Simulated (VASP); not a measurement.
Input:

```
AlCo
1.0
    2.79332     0.00000     0.00000
    0.00000     2.79332     0.00000
    0.00000     0.00000     2.79332
Al Co
1 1
Direct
  0.50000   0.50000   0.50000
  0.00000   0.00000   0.00000
```

Calculation: PBE GGA with D4 dispersion, VASP's PBE PAW potentials (set 64) (plane waves; VASP). Numerical set-up: 520 eV cut-off, 13×13×13 Γ-centred mesh, first-order Methfessel-Paxton smearing of 0.10 eV, potentials Al Co.

### Question
The job: CoAl (CsCl type), 2 atoms, PBE-D4, static run, 520 eV, 13×13×13 Γ-centred mesh. Roughly how much core time does it take on a busy server core?

### Answer
About 8 core-seconds (one run on a shared machine, a rough figure). It had 84 irreducible k-points, 10 bands, up to 606 plane waves and 13 electronic steps.

The compound is CoAl in the CsCl type structure. This cell is one point of a volume scan, at 0.97 of the reference volume.
